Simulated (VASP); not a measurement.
Consider the following.

```yaml
crystal:
  lattice:
    - [0.00000, 3.16061, 3.16061]
    - [3.16061, 0.00000, 3.16061]
    - [3.16061, 3.16061, 0.00000]
  atoms:
    - { symbol: Mg, position: [0.25000, 0.25000, 0.25000] }
    - { symbol: Mg, position: [0.75000, 0.75000, 0.75000] }
    - { symbol: Si, position: [0.00000, 0.00000, 0.00000] }
```

These are r2SCAN+rVV10, VASP's PBE PAW potentials (set 64) (plane waves; VASP) values and carry that method's errors. Settings: 520 eV cut-off, 7×7×7 Γ-centred mesh, tetrahedra with Blöchl corrections, potentials Mg Si.

Q: Tabulate the total density of states (states/eV per cell) against energy (eV; zero at the valence-band maximum or, without a gap, the Fermi level).

A: 
(E (eV), DOS (states/eV)): (-9.93, 0.00); (-9.71, 0.00); (-9.61, 0.00); (-9.39, 0.22); (-9.18, 0.34); (-9.07, 0.41); (-8.86, 0.53); (-8.75, 0.59); (-8.54, 0.74); (-8.33, 0.98); (-8.22, 1.19); (-8.01, 1.62); (-7.79, 1.85); (-7.68, 1.82); (-7.47, 0.67); (-7.36, 0.00); (-7.15, 0.00); (-6.94, 0.00); (-6.83, 0.00); (-6.62, 0.00); (-6.40, 0.00); (-6.30, 0.00); (-6.08, 0.00); (-5.87, 0.00); (-5.76, 0.00); (-5.55, 0.00); (-5.44, 0.00); (-5.23, 0.00); (-5.01, 0.00); (-4.91, 0.00); (-4.69, 0.54); (-4.48, 0.68); (-4.37, 1.30); (-4.16, 2.75); (-3.95, 1.59); (-3.84, 0.96); (-3.62, 0.73); (-3.52, 0.73); (-3.30, 1.05); (-3.09, 1.14); (-2.98, 1.16); (-2.77, 1.20); (-2.56, 1.11); (-2.45, 1.07); (-2.24, 1.47); (-2.13, 1.64); (-1.91, 1.91); (-1.70, 1.83); (-1.59, 1.86); (-1.38, 1.81); (-1.17, 1.71); (-1.06, 1.70); (-0.85, 1.47); (-0.63, 0.89); (-0.53, 0.64); (-0.31, 0.44); (-0.21, 0.30); (0.01, 0.00); (0.22, 0.00); (0.33, 0.00); (0.54, 0.04); (0.76, 0.13); (0.86, 0.21); (1.08, 0.41); (1.29, 0.53); (1.40, 0.61); (1.61, 0.83); (1.72, 0.96); (1.93, 1.98); (2.15, 2.63); (2.25, 2.55); (2.47, 2.05); (2.68, 0.89); (2.79, 0.74); (3.00, 1.14); (3.11, 2.05); (3.32, 3.61); (3.53, 2.11); (3.64, 2.02); (3.86, 1.10)
Within 2 eV below the valence-band maximum the largest weight inside VASP's projection spheres is Si p, then Mg p.

The compound is Mg2Si in the antifluorite structure. It was relaxed first.
